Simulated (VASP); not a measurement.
Input:

```xyz
2
Lattice="1.4624 -2.5330 0.0000 1.4624 2.5330 0.0000 0.0000 0.0000 2.8484" Properties=species:S:1:pos:R:3 pbc="T T T"
W      0.0000     0.0000     0.0000
C      1.4624     0.8443     1.4242
```

Level of theory: PBE GGA, VASP's PBE PAW potentials (set 64) (plane waves; VASP). Run with 600 eV cut-off, 18×18×16 Γ-centred mesh, first-order Methfessel-Paxton smearing of 0.10 eV, potentials W_sv C.

Each row applies one change to this cell, which was relaxed at other settings and keeps the small stress of the first row; at a fixed cut-off the stress holds a Pulay part, so it need not integrate to ΔE exactly. Stress is in GPa, positive when the cell is compressed.

```
change                             ΔE (meV/atom)    σxx    σyy     σzz  largest shear component, with its sign (GPa)  largest force (eV/Å)
---------------------------------  -------------  -----  -----  ------  --------------------------------------------  --------------------
none                                         0.0  -0.22  -0.22    0.52                                          0.00                 0.000
uniaxial strain of +0.5 % along z            0.5  -1.04  -1.04   -4.16                                          0.00                 0.000
uniaxial strain of -0.5 % along z            1.0   0.64   0.64    5.33                                          0.00                 0.000
uniaxial strain of +1.0 % along z            2.6  -1.82  -1.82   -8.71                                          0.00                 0.000
uniaxial strain of -1.0 % along z              ?      ?      ?       ?                                             ?                     ?
uniaxial strain of +1.5 % along z            6.2  -2.58  -2.58  -13.12                                          0.00                 0.000
uniaxial strain of -1.5 % along z              ?      ?      ?       ?                                             ?                     ?
uniaxial strain of +2.0 % along z           11.2  -3.31  -3.31  -17.37                                          0.00                 0.000
uniaxial strain of -2.0 % along z           13.9   3.56   3.56   20.46                                          0.00                 0.000
uniaxial strain of +2.5 % along z           17.5  -4.02  -4.02  -21.45                                          0.00                 0.000
uniaxial strain of -2.5 % along z           21.5   4.64   4.64   25.76                                          0.00                 0.000
uniaxial strain of +3.0 % along z           25.2  -4.70  -4.70  -25.39                                          0.00                 0.000
uniaxial strain of -3.0 % along z           31.0   5.75   5.75   31.26                                          0.00                 0.000
```

Q: Fill in the missing entries.

A: 
- uniaxial strain of -1.0 % along z, ΔE (meV/atom): 3.6
- uniaxial strain of -1.0 % along z, σxx: 1.55
- uniaxial strain of -1.0 % along z, σyy: 1.55
- uniaxial strain of -1.0 % along z, σzz: 10.26
- uniaxial strain of -1.0 % along z, largest shear component, with its sign (GPa): 0.00
- uniaxial strain of -1.0 % along z, largest force (eV/Å): 0.000
- uniaxial strain of -1.5 % along z, ΔE (meV/atom): 7.9
- uniaxial strain of -1.5 % along z, σxx: 2.52
- uniaxial strain of -1.5 % along z, σyy: 2.52
- uniaxial strain of -1.5 % along z, σzz: 15.31
- uniaxial strain of -1.5 % along z, largest shear component, with its sign (GPa): 0.00
- uniaxial strain of -1.5 % along z, largest force (eV/Å): 0.000

Failed runs are left out, and for metals the shear rows, which the mesh's noise covers.

The compound is WC in the wc structure.
